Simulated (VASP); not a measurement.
Method: PBE GGA, VASP's PBE PAW potentials (set 64) (plane waves; VASP).

VASP input:

### INCAR
```
ALGO = Normal
EDIFF = 1E-8
EDIFFG = -0.001
ENCUT = 400
GGA = PE
IBRION = 1
ISIF = 2
ISMEAR = 0
LASPH = T
LCHARG = F
LMAXMIX = 4
LREAL = F
LWAVE = F
NELM = 100
NSW = 30
PREC = Accurate
SIGMA = 0.05
SYSTEM = GaP
```

KPOINTS:
```
Automatic mesh
0
gamma
8 8 8
```

**POSCAR**
```
GaP
1
    0.0000000000     2.7687138791     2.7687138791
    2.7687138791     0.0000000000     2.7687138791
    2.7687138791     2.7687138791     0.0000000000
Ga P
1 1
Direct
  0.0000000000   0.0000000000   0.0000000000
  0.2500000000   0.2500000000   0.2500000000
```

POTCAR, in this order: Ga_d P (PBE.64 set). Program: vasp_std.

**Question.** What will the output report for the number of irreducible k-points (NKPTS), largest plane-wave count, number of space-group operations, FFT grid (NGX, NGY, NGZ)?

**Answer.** 
```yaml
number of irreducible k-points (NKPTS): 29
largest_plane_wave_count: 784
number_of_space_group_operations: 24
FFT grid (NGX, NGY, NGZ): 28 × 28 × 28
```

The compound is GaP in the zinc blende structure. This cell is one point of a volume scan, at 1.02 of the reference volume. The start is the result of an earlier pass.
